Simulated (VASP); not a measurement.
Output of a VASP run:

### OSZICAR
```
...
DAV:   5    -0.254672230481E+02   -0.54101E+00   -0.51094E+00   792   0.151E+01
SDA:   6    -0.150992761702E+02    0.10368E+02   -0.11083E+02   792   0.277E+02   0.000E+00
DMP:   7    -0.210678166881E+02   -0.59685E+01   -0.12932E+01   792   0.248E+01   0.198E+01
DMP:   8    -0.212474150411E+02   -0.17960E+00   -0.87610E+00   792   0.316E+01  -0.253E+01
DMP:   9    -0.217610644505E+02   -0.51365E+00   -0.51016E+00   792   0.114E+01   0.363E+00
DMP:  10    -0.220200599326E+02   -0.25900E+00   -0.12410E+00   792   0.305E+00   0.131E-01
DMP:  11    -0.220708284011E+02   -0.50768E-01   -0.56071E-01   792   0.162E+00  -0.579E-01
DMP:  12    -0.221051055218E+02   -0.34277E-01   -0.35278E-01   792   0.769E-01   0.295E-01
DMP:  13    -0.221270246162E+02   -0.21919E-01   -0.12002E-01   792   0.222E-01   0.203E-01
DMP:  14    -0.221341432202E+02   -0.71186E-02   -0.57562E-02   792   0.124E-01   0.529E-02
DMP:  15    -0.221386424364E+02   -0.44992E-02   -0.42326E-02   792   0.756E-02   0.792E-02
DMP:  16    -0.221420362960E+02   -0.33939E-02   -0.23875E-02   792   0.359E-02   0.623E-02
DMP:  17    -0.221440615098E+02   -0.20252E-02   -0.16136E-02   792   0.249E-02   0.403E-02
DMP:  18    -0.221455626596E+02   -0.15011E-02   -0.12915E-02   792   0.194E-02   0.339E-02
DMP:  19    -0.221467832673E+02   -0.12206E-02   -0.10185E-02   792   0.147E-02   0.281E-02
DMP:  20    -0.221477629815E+02   -0.97971E-03   -0.83768E-03   792   0.122E-02   0.230E-02
DMP:  21    -0.221485776287E+02   -0.81465E-03   -0.69967E-03   792   0.101E-02   0.193E-02
DMP:  22    -0.221492534249E+02   -0.67580E-03   -0.56894E-03   792   0.818E-03   0.158E-02
DMP:  23    -0.221497961525E+02   -0.54273E-03   -0.44518E-03   792   0.634E-03   0.125E-02
DMP:  24    -0.221502143099E+02   -0.41816E-03   -0.33127E-03   792   0.465E-03   0.950E-03
DMP:  25    -0.221505202581E+02   -0.30595E-03   -0.23199E-03   792   0.319E-03   0.683E-03
DMP:  26    -0.221507307848E+02   -0.21053E-03   -0.15145E-03   792   0.202E-03   0.461E-03
DMP:  27    -0.221508655788E+02   -0.13479E-03   -0.90926E-04   792   0.117E-03   0.288E-03
DMP:  28    -0.221509442912E+02   -0.78712E-04   -0.48357E-04   792   0.593E-04   0.161E-03
DMP:  29    -0.221509840833E+02   -0.39792E-04   -0.20936E-04   792   0.237E-04   0.750E-04
DMP:  30    -0.221509996541E+02   -0.15571E-04   -0.56575E-05   792   0.483E-05   0.244E-04
DMP:  31    -0.221510025887E+02   -0.29347E-05    0.90541E-06   792  -0.248E-05   0.563E-06
DMP:  32    -0.221510004676E+02    0.21211E-05    0.21662E-05   792  -0.237E-05  -0.798E-05
DMP:  33    -0.221509971633E+02    0.33043E-05    0.51612E-06   792   0.281E-05  -0.107E-04
DMP:  34    -0.221509944311E+02    0.27322E-05   -0.19913E-05   792   0.963E-05  -0.122E-04
DMP:  35    -0.221509932350E+02    0.11961E-05   -0.30342E-05   792   0.117E-04  -0.108E-04
DMP:  36    -0.221509938290E+02   -0.59399E-06   -0.22284E-05   792   0.734E-05  -0.464E-05
DMP:  37    -0.221509954497E+02   -0.16207E-05   -0.15930E-05   792   0.304E-05   0.248E-05
DMP:  38    -0.221509973091E+02   -0.18594E-05   -0.18376E-05   792   0.260E-05   0.521E-05
DMP:  39    -0.221509992780E+02   -0.19689E-05   -0.18439E-05   792   0.265E-05   0.513E-05
DMP:  40    -0.221510011341E+02   -0.18561E-05   -0.15339E-05   792   0.209E-05   0.458E-05
DMP:  41    -0.221510026201E+02   -0.14860E-05   -0.11516E-05   792   0.153E-05   0.352E-05
DMP:  42    -0.221510036854E+02   -0.10653E-05   -0.75702E-06   792   0.975E-06   0.240E-05
DMP:  43    -0.221510043594E+02   -0.67400E-06   -0.44217E-06   792   0.549E-06   0.146E-05
   1 F= -.22151004E+02 E0= -.22150686E+02  d E =-.956575E-03
```

**OUTCAR**
```
------------------------ aborting loop because EDIFF is reached ----------------------------------------
  FORCE on cell =-STRESS in cart. coord.  units (eV):
  Direction    XX          YY          ZZ          XY          YZ          ZX
  --------------------------------------------------------------------------------------
  Total       -2.0188995     -2.0188995     -2.0188995      0.0000000      0.0000000      0.0000000
  in kB     -137.4295657   -137.4295657   -137.4295657      0.0000000      0.0000000      0.0000000
  external PRESSURE =    -137.4295657 kB  Pullay stress =       0.0000000 kB
  volume of cell :       23.54
      direct lattice vectors                 reciprocal lattice vectors
     0.000000000  2.274600000  2.274600000    -0.219818869  0.219818869  0.219818869
     2.274600000  0.000000000  2.274600000     0.219818869 -0.219818869  0.219818869
     2.274600000  2.274600000  0.000000000     0.219818869  0.219818869 -0.219818869
  FREE ENERGIE OF THE ION-ELECTRON SYSTEM (eV)
  ---------------------------------------------------
  free  energy   TOTEN  =       -22.1510043594 eV

  energy  without entropy=      -22.1500477846  energy(sigma->0) =      -22.15068550
```
(Selected blocks of OUTCAR.)

File POSCAR:
```
TaC
1
    0.0000000000     2.2746000000     2.2746000000
    2.2746000000     0.0000000000     2.2746000000
    2.2746000000     2.2746000000     0.0000000000
Ta C
1 1
Direct
  0.0000000000   0.0000000000   0.0000000000
  0.5000000000   0.5000000000   0.5000000000
```

Task: Reconstruct the remaining input files.

Result: One answer among several that fit: the input of the run itself, PBE GGA, plane waves, VASP's PBE PAW potentials (set 64).

INCAR:
```
SYSTEM = TaC
PREC = Accurate; ENCUT = 520; LREAL = .False.
LASPH = .True.
EDIFF = 1E-6; NELM = 100; ALGO = Damped
LMAXMIX = 6
ISMEAR = 1; SIGMA = 0.1
GGA = PE
ISIF = 2
LWAVE = .False.; LCHARG = .False.
```

**KPOINTS**
```
Automatic mesh
0
Gamma
12 12 12
0 0 0
```

POTCAR, in this order: Ta_pv C (PBE.64 set). Program: vasp_std.

The compound is TaC in the rock salt structure. The cell was not relaxed at this level. The run is one of a series of settings (ALGO = Damped against the base run), some of them coarse on purpose. The electron count is odd and the run is not spin-polarised, which forces a metal.
